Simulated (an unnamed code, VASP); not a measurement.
Two plane-wave programs on GeH2C

```xyz
4
Lattice="3.2007 0.0000 0.0000 -1.6003 2.7719 0.0000 0.0000 0.0000 32.0000" Properties=species:S:1:pos:R:3 pbc="T T T"
C     0.0000    1.8479   16.3267
Ge    1.6003    0.9240   15.6733
H     0.0000    1.8479   17.3967
H     1.6003    0.9240   14.1633
```

The cell was built by a generator and needn't be a form met in nature.

Alike in both runs: task single point; functional PBE; dispersion D3(BJ); k mesh 6 × 6 × 1; occupations gaussian, width 0.1 eV; no spin polarisation.

```csv
,VASP,unnamed code
version,VASP 6.6.1,unnamed code
potentials or method,"VASP PAW PBE potentials, release 64 (C, Ge_d, H)","scalar-relativistic, plane waves, PAW"
plane-wave cutoff (eV),520,420
valence electrons in the cell,20,20
```

The unnamed code gave:

* gap on the k mesh at the Fermi level (eV): 3.22
* least direct gap on the mesh (eV): 3.22
* rms of the force components (eV/Å): 0.567

Task: Estimate VASP's values.

Result: gap on the k mesh at the Fermi level (eV): 3.23; least direct gap on the mesh (eV): 3.23; rms of the force components (eV/Å): 0.574.

Atom by atom the forces differ by 0.018 eV/Å (rms over components). The functional is the same, so the differences come from potentials, cutoffs and numerics.

As with any semilocal functional, this PBE gap is likely too small.

Time and hardware:

- unnamed code: 2.2 s of wall time on 1 thread of an Intel Xeon 6975P-C (Granite Rapids), started by `dft run input.yaml --threads 1 --pin off --max-ram 3072MiB --backend cpu --events-out ev --progress --plain --runs-dir out`.

Each run was timed once on a shared host, so it is rough. A run may also have computed things that aren't shown. The unnamed code was a development build.
